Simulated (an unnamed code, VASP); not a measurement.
# Cross-check of SiTe2 between VASP and the unnamed code, part 2 of 2

Wanted: the spread between two codes on one cell, functional and k mesh. The cell is generated by rule, not measured, and may not be a known phase. The cell is taken from a series of runs on this material, whose earlier steps may have relaxed, scaled, displaced or heated it; both programs get it as it stands.

VASP 6.6.1 and the unnamed code.

So far. Step 2 (unnamed code: single point, PBEsol, pair 1): The run ends at a pressure of 0.29 GPa, with forces up to 0.28 eV/Å. Step 3 (VASP: single point, PBEsol, pair 1): The run ends at a pressure of 0.37 GPa, with forces up to 0.28 eV/Å.

The structure was built from a prototype and need not be the compound's stable phase.

**5. The unnamed code: single point, PBEsol, pair 2**

Level of this step: the unnamed code beside VASP: Kohn-Sham DFT, plane waves, PBEsol (unnamed code).

A single point takes one fixed geometry, so differences don't come from the geometry; what else differs is listed under the comparison.

The cell is taken from a series of runs on this material, whose earlier steps may have relaxed, scaled, displaced or heated it; both programs get it as it stands.

Contents of input.yaml:

```yaml
crystal:
  lattice:
    - [0.0, 0.0, -6.83545059]
    - [6.83545059, 0.0, 0.0]
    - [3.417725295, -6.83545059, -3.417725295]
  atoms:
    - { symbol: Si, position: [0.5, 0.5, 0.0] }
    - { symbol: Si, position: [0.0, 0.0, 0.0] }
    - { symbol: Si, position: [0.25, 0.75, 0.5] }
    - { symbol: Si, position: [0.75, 0.25, 0.5] }
    - { symbol: Te, position: [0.625, 0.5591667394, 0.25] }
    - { symbol: Te, position: [0.125, 0.1908332606, 0.25] }
    - { symbol: Te, position: [0.4408332606, 0.875, 0.75] }
    - { symbol: Te, position: [0.8091667394, 0.375, 0.75] }
    - { symbol: Te, position: [0.3091667394, 0.375, 0.75] }
    - { symbol: Te, position: [0.9408332606, 0.875, 0.75] }
    - { symbol: Te, position: [0.125, 0.6908332606, 0.25] }
    - { symbol: Te, position: [0.625, 0.0591667394, 0.25] }
kpoints:
  mp_grid: { grid: [6, 6, 6] }
hamiltonian:
  xc: pbesol
scf:
  occupations: { method: methfessel_paxton, width: 0.15 }
output:
  forces: true
  stress: true
  eigenvalues: true
```

Launch:

```console
$ dft run input.yaml --threads 4 --pin off --max-ram 7168MiB --backend cpu --events-out ev --progress --plain --runs-dir out
```

Numbers of over 12 decimals in the logs are rounded to 6 here.

The log of the run:

```text
[...]
Crystal: 12 atoms, lattice volume = 319.375 Å³
Basis set: ecut = 420 eV, 6187 PW (Γ), exchange–correlation on 96×96×120 points (8 copies of the dense FFT grid, shifted against one another)
Bands: 87, of which v1, the nominal top of the filled ones, is band 72 counted from 1 (71 counted from 0)
Symmetry: 16 space group operations
[...]
k-points: 30 of 216
[...]
k-point 0: bands = [... 68 lower, 8.2171, 9.6769, 9.8803, 9.8803, 9.9003, 10.5776, 10.7945, 10.9000, ... 11 higher]
  k-point 1: bands = [... 68 lower, 8.6092, 9.3710, 9.5679, 9.8261, 9.8261, 10.6863, 11.0328, 11.0328, ... 11 higher]
  k-point 2: bands = [... 68 lower, 9.2160, 9.4821, 9.4821, 9.7351, 9.7351, 10.1479, 10.7864, 11.0479, ... 11 higher]
  k-point 29: bands = [... 68 lower, 7.8637, 7.8637, 8.9404, 8.9404, 9.7679, 9.7679, 10.2082, 10.2082, ... 11 higher]
[key lines of the parts left out:]
SCF converged after 6 iterations
Free energy (F): -57694.197411 eV
Fermi energy:    9.462585 eV
P = ⅓ Tr σ = 0.8530 GPa (8.530 kbar)
```

Run time: 9.2 s. Hardware: 4 threads of Arm Neoverse V2, shared host.

The run ends at a pressure of 0.85 GPa, with forces up to 0.14 eV/Å.

**6. VASP: single point, PBEsol, pair 2**

The same cell, functional, mesh and smearing now go to VASP, with its own data sets.

Contents of INCAR:

```
SYSTEM = SiTe2
PREC = Accurate
ENCUT = 500
EDIFF = 1E-06
NELM = 120
ISMEAR = 1
SIGMA = 0.15
LREAL = .FALSE.
ALGO = Normal
GGA = PS
NBANDS = 44
LORBIT = 11
LWAVE = .FALSE.
LCHARG = .FALSE.
ISIF = 2
LASPH = .TRUE.
GGA_COMPAT = .FALSE.
KPAR = 2
```

Contents of POSCAR:

```
SiTe2
1.0
    0.0000000000      0.0000000000     -6.8354505900
    6.8354505900      0.0000000000      0.0000000000
    3.4177252950     -6.8354505900     -3.4177252950
Si Te
4 8
Direct
    0.5000000000      0.5000000000      1.0000000000
    1.0000000000      1.0000000000      1.0000000000
    0.2500000000      0.7500000000      0.5000000000
    0.7500000000      0.2500000000      0.5000000000
    0.6250000000      0.5591667394      0.2500000000
    0.1250000000      0.1908332606      0.2500000000
    0.4408332606      0.8750000000      0.7500000000
    0.8091667394      0.3750000000      0.7500000000
    0.3091667394      0.3750000000      0.7500000000
    0.9408332606      0.8750000000      0.7500000000
    0.1250000000      0.6908332606      0.2500000000
    0.6250000000      0.0591667394      0.2500000000
```

Contents of KPOINTS:

```
Automatic mesh
0
Gamma
6 6 6
0 0 0
```

Potentials, in the order of the species: Si and Te (PBE family, release 64).

Launch:

```console
$ mpirun -np 2 vasp_std
```

The log of the run:

```text
[banner, memory and clock lines left out]
running    2 mpi-ranks, on    1 nodes
[...]
[... a notice as in an earlier step ...]

 LDA part: xc-table for (Slater+PW92), standard interpolation
 POSCAR, INCAR and KPOINTS ok, starting setup
[...]
entering main loop
       N       E                     dE             d eps       ncg     rms          rms(c)
DAV:   1     0.262090577109E+03    0.26209E+03   -0.23222E+04  2640   0.115E+03
DAV:   2    -0.230743302716E+02   -0.28516E+03   -0.27066E+03  3228   0.176E+02
DAV:   3    -0.467089642526E+02   -0.23635E+02   -0.22757E+02  3160   0.500E+01
DAV:   4    -0.474738901124E+02   -0.76493E+00   -0.75513E+00  3440   0.989E+00
[...]
DAV:  10    -0.473209480744E+02    0.69035E-04   -0.96906E-05  3156   0.353E-02    0.344E-02
DAV:  11    -0.473209498753E+02   -0.18009E-05   -0.79840E-06  3116   0.116E-02    0.316E-02
DAV:  12    -0.473209498429E+02    0.32376E-07   -0.78815E-07  1800   0.375E-03
   1 F= -.47320950E+02 E0= -.47319868E+02  d E =-.324488E-02
```

OUTCAR, selected parts (step 6):

```text
  Total        3.0321089     -0.3906341      3.0321089      0.0000000      0.0000000      0.0000000
  in kB       15.2108657     -1.9596537     15.2108657      0.0000000      0.0000000      0.0000000
  external PRESSURE =       9.4873592 kB  Pullay stress =       0.0000000 kB

 POSITION                                       TOTAL-FORCE (eV/Angst)
 -----------------------------------------------------------------------------------
      3.41773      0.00000     -3.41773         0.000000      0.000000     -0.000000
      0.00000      0.00000      0.00000         0.000000      0.000000     -0.000000
      6.83545     -3.41773     -3.41773         0.000000      0.000000     -0.000000
      3.41773     -3.41773     -6.83545         0.000000      0.000000     -0.000000
      4.67659     -1.70886     -5.12659        -0.134712      0.000000     -0.000000
      2.15886     -1.70886     -1.70886         0.134712     -0.000000     -0.000000
      8.54431     -5.12659     -5.57659         0.000000      0.000000     -0.134712
      5.12659     -5.12659     -8.09431         0.000000      0.000000      0.134712
      5.12659     -5.12659     -4.67659         0.000000      0.000000      0.134712
      8.54431     -5.12659     -8.99431         0.000000     -0.000000     -0.134712
      5.57659     -1.70886     -1.70886         0.134712     -0.000000     -0.000000
      1.25886     -1.70886     -5.12659        -0.134712      0.000000     -0.000000
 -----------------------------------------------------------------------------------
    total drift:                               -0.000000     -0.000000     -0.000000

  FREE ENERGIE OF THE ION-ELECTRON SYSTEM (eV)
  ---------------------------------------------------
  free  energy   TOTEN  =       -47.3209498429 eV

  energy  without entropy=      -47.3177049609  energy(sigma->0) =      -47.31986822

[... 2 parts as in an earlier step ...]

[... 1 further part left out ...]
[key lines of the parts left out:]
E-fermi :   6.9782
```

The run ends at a pressure of 0.95 GPa, with forces up to 0.13 eV/Å.

**7. Differences**

What differs besides the data sets and the points named for the pairs above, as far as they apply: the data sets hold 144 valence electrons in the unnamed code (on its default PAW (the set named soft_2) files) and 64 in VASP. Total energies have different zeros and are not compared.

The two programs side by side:

```csv
quantity,unnamed code,VASP,difference
pressure (GPa),0.85,0.95,-0.10
```

Forces on 7 of the 12 atoms, those with the largest forces and the largest differences (eV/Å; atoms numbered as in POSCAR):

```csv
atom,"unnamed code x, y, z","VASP x, y, z"
Te5,"-0.144, 0.000, 0.000","-0.135, 0.000, 0.000"
Te6,"0.144, 0.000, 0.000","0.135, 0.000, 0.000"
Te8,"0.000, 0.000, 0.144","0.000, 0.000, 0.135"
Te9,"0.000, 0.000, 0.144","0.000, 0.000, 0.135"
Te10,"0.000, 0.000, -0.144","0.000, 0.000, -0.135"
Te11,"0.144, 0.000, 0.000","0.135, 0.000, 0.000"
Te12,"-0.144, 0.000, 0.000","-0.135, 0.000, 0.000"
```

The forces differ by 4.3 meV/Å r.m.s., which is 6.8 % of the r.m.s. force of 0.064 eV/Å (both taken over all components).

**8. The unnamed code: single point, PBEsol, pair 3**

With cell and atoms fixed, the geometry can't cause a difference; cores, projectors, grids and the points listed under the comparison can.

The cell is taken from a series of runs on this material, whose earlier steps may have relaxed, scaled, displaced or heated it; both programs get it as it stands.

Contents of input.yaml:

```yaml
crystal:
  lattice:
    - [0.0, 0.0, -6.83545059]
    - [6.83545059, 0.0, 0.0]
    - [3.417725295, -6.83545059, -3.417725295]
  atoms:
    - { symbol: Si, position: [0.5, 0.5, 0.0] }
    - { symbol: Si, position: [0.0, 0.0, 0.0] }
    - { symbol: Si, position: [0.25, 0.75, 0.5] }
    - { symbol: Si, position: [0.75, 0.25, 0.5] }
    - { symbol: Te, position: [0.625, 0.5372223192, 0.25] }
    - { symbol: Te, position: [0.125, 0.2127776808, 0.25] }
    - { symbol: Te, position: [0.4627776808, 0.875, 0.75] }
    - { symbol: Te, position: [0.7872223192, 0.375, 0.75] }
    - { symbol: Te, position: [0.2872223192, 0.375, 0.75] }
    - { symbol: Te, position: [0.9627776808, 0.875, 0.75] }
    - { symbol: Te, position: [0.125, 0.7127776808, 0.25] }
    - { symbol: Te, position: [0.625, 0.0372223192, 0.25] }
kpoints:
  mp_grid: { grid: [6, 6, 6] }
hamiltonian:
  xc: pbesol
scf:
  occupations: { method: methfessel_paxton, width: 0.15 }
output:
  forces: true
  stress: true
  eigenvalues: true
```

Launch:

```console
$ dft run input.yaml --threads 4 --pin off --max-ram 7168MiB --backend cpu --events-out ev --progress --plain --runs-dir out
```

The log of the run:

```text
[...]
Crystal: 12 atoms, lattice volume = 319.375 Å³
Basis set: ecut = 420 eV, 6187 PW (Γ), exchange–correlation on 96×96×120 points (8 copies of the dense FFT grid, shifted against one another)
Bands: 87, of which v1, the nominal top of the filled ones, is band 72 counted from 1 (71 counted from 0)
Symmetry: 16 space group operations
[...]
k-points: 30 of 216
[...]
k-point 0: bands = [... 68 lower, 8.4102, 9.4295, 9.6325, 9.6839, 9.6839, 10.3703, 10.6932, 10.9150, ... 11 higher]
  k-point 1: bands = [... 68 lower, 8.8806, 9.0627, 9.3234, 9.7082, 9.7082, 10.5530, 11.0191, 11.0191, ... 11 higher]
  k-point 2: bands = [... 68 lower, 8.9571, 9.6885, 9.6885, 9.7608, 9.7608, 10.4186, 10.7075, 11.0053, ... 11 higher]
  k-point 29: bands = [... 68 lower, 7.8986, 7.8986, 8.9113, 8.9113, 9.6962, 9.6962, 10.1170, 10.1170, ... 11 higher]
[key lines of the parts left out:]
SCF converged after 6 iterations
Free energy (F): -57694.219662 eV
Fermi energy:    9.444527 eV
P = ⅓ Tr σ = 1.9051 GPa (19.051 kbar)
```

Wall time 9 s (4 threads of Arm Neoverse V2, shared host).

The run ends at a pressure of 1.91 GPa, with forces up to 0.12 eV/Å.

**9. VASP: single point, PBEsol, pair 3**

The same cell, functional, mesh and smearing now go to VASP, with its own data sets.

INCAR is that of step 6.

Contents of POSCAR:

```
SiTe2
1.0
    0.0000000000      0.0000000000     -6.8354505900
    6.8354505900      0.0000000000      0.0000000000
    3.4177252950     -6.8354505900     -3.4177252950
Si Te
4 8
Direct
    0.5000000000      0.5000000000      1.0000000000
    1.0000000000      1.0000000000      1.0000000000
    0.2500000000      0.7500000000      0.5000000000
    0.7500000000      0.2500000000      0.5000000000
    0.6250000000      0.5372223192      0.2500000000
    0.1250000000      0.2127776808      0.2500000000
    0.4627776808      0.8750000000      0.7500000000
    0.7872223192      0.3750000000      0.7500000000
    0.2872223192      0.3750000000      0.7500000000
    0.9627776808      0.8750000000      0.7500000000
    0.1250000000      0.7127776808      0.2500000000
    0.6250000000      0.0372223192      0.2500000000
```

KPOINTS is that of step 6.

Launch:

```console
$ mpirun -np 2 vasp_std
```

The log of the run:

```text
[... set-up lines as in an earlier step ...]
 entering main loop
       N       E                     dE             d eps       ncg     rms          rms(c)
DAV:   1     0.263939647783E+03    0.26394E+03   -0.23244E+04  2640   0.115E+03
DAV:   2    -0.229672204083E+02   -0.28691E+03   -0.27249E+03  3216   0.176E+02
DAV:   3    -0.467868510917E+02   -0.23820E+02   -0.22929E+02  3232   0.502E+01
DAV:   4    -0.474930189087E+02   -0.70617E+00   -0.69927E+00  3408   0.962E+00
[...]
DAV:  10    -0.473311657751E+02    0.55560E-04   -0.62916E-05  3084   0.288E-02    0.255E-02
DAV:  11    -0.473311668778E+02   -0.11027E-05   -0.76838E-06  3224   0.104E-02    0.249E-02
DAV:  12    -0.473311668996E+02   -0.21751E-07   -0.94270E-07  1732   0.398E-03
   1 F= -.47331167E+02 E0= -.47330966E+02  d E =-.604014E-03
```

OUTCAR, selected parts (step 9):

```text
  Total        4.8198434      2.4783852      4.8198434      0.0000000      0.0000000      0.0000000
  in kB       24.1792075     12.4330576     24.1792075      0.0000000      0.0000000      0.0000000
  external PRESSURE =      20.2638242 kB  Pullay stress =       0.0000000 kB

 POSITION                                       TOTAL-FORCE (eV/Angst)
 -----------------------------------------------------------------------------------
      3.41773      0.00000     -3.41773         0.000000      0.000000     -0.000000
      0.00000      0.00000      0.00000         0.000000     -0.000000     -0.000000
      6.83545     -3.41773     -3.41773         0.000000     -0.000000     -0.000000
      3.41773     -3.41773     -6.83545         0.000000      0.000000     -0.000000
      4.52659     -1.70886     -5.12659         0.129614      0.000000     -0.000000
      2.30886     -1.70886     -1.70886        -0.129614      0.000000     -0.000000
      8.54431     -5.12659     -5.72659         0.000000      0.000000      0.129614
      5.12659     -5.12659     -7.94431         0.000000      0.000000     -0.129614
      5.12659     -5.12659     -4.52659         0.000000     -0.000000     -0.129614
      8.54431     -5.12659     -9.14431         0.000000     -0.000000      0.129614
      5.72659     -1.70886     -1.70886        -0.129614      0.000000     -0.000000
      1.10886     -1.70886     -5.12659         0.129614     -0.000000     -0.000000
 -----------------------------------------------------------------------------------
    total drift:                                0.000000     -0.000000     -0.000000

  FREE ENERGIE OF THE ION-ELECTRON SYSTEM (eV)
  ---------------------------------------------------
  free  energy   TOTEN  =       -47.3311668996 eV

  energy  without entropy=      -47.3305628858  energy(sigma->0) =      -47.33096556

[... 2 parts as in an earlier step ...]

[... 1 further part left out ...]
[key lines of the parts left out:]
E-fermi :   6.9611
```

The run ends at a pressure of 2.03 GPa, with forces up to 0.13 eV/Å.

**10. Differences**

What differs besides the data sets and the points named for the pairs above, as far as they apply: the data sets hold 144 valence electrons in the unnamed code (on its default PAW (the set named soft_2) files) and 64 in VASP. Total energies have different zeros and are not compared.

Compared:

```csv
quantity,unnamed code,VASP,difference
pressure (GPa),1.91,2.03,-0.12
```

Forces on 7 of the 12 atoms, those with the largest forces and the largest differences (eV/Å; atoms numbered as in POSCAR):

```csv
atom,"unnamed code x, y, z","VASP x, y, z"
Te5,"0.118, 0.000, 0.000","0.130, 0.000, 0.000"
Te6,"-0.118, 0.000, 0.000","-0.130, 0.000, 0.000"
Te7,"0.000, 0.000, 0.118","0.000, 0.000, 0.130"
Te8,"0.000, 0.000, -0.118","0.000, 0.000, -0.130"
Te10,"0.000, 0.000, 0.118","0.000, 0.000, 0.130"
Te11,"-0.118, 0.000, 0.000","-0.130, 0.000, 0.000"
Te12,"0.118, 0.000, 0.000","0.130, 0.000, 0.000"
```

The forces differ by 5.4 meV/Å r.m.s., which is 8.8 % of the r.m.s. force of 0.061 eV/Å (both taken over all components).

**11. Results**

```yaml
r_m_s_force_difference_single_point_pbesol_pair_1: 3.1 meV/Å
r_m_s_force_difference_single_point_pbesol_pair_2: 4.3 meV/Å
r_m_s_force_difference_single_point_pbesol_pair_3: 5.4 meV/Å
```

**Reading.** The r.m.s. force difference is 5.4 meV/Å (single point, PBEsol, pair 3), within the 12 meV/Å picked in this series as the mark of a large difference. The data sets hold unlike numbers of valence electrons (144 in the unnamed code and 64 in VASP), so part of the differences may come from the potentials. How closely two codes agree says nothing of how well the functional describes the real material.

[Lines on the potential files, build, host, timing and source positions are cut from VASP's logs without a mark.]

[Logs are printed without paths, hosts, clocks, repeated set-up lines and the standing remarks that a program may print on its own settings, such as how far it seeks lower states.]

[Hosts, paths, dates, database ids (printed as entryN), source tags and the programs' standing remarks are cut or masked in the printed files.]

[VASP runs that did not converge can be left out without a line of their own.]
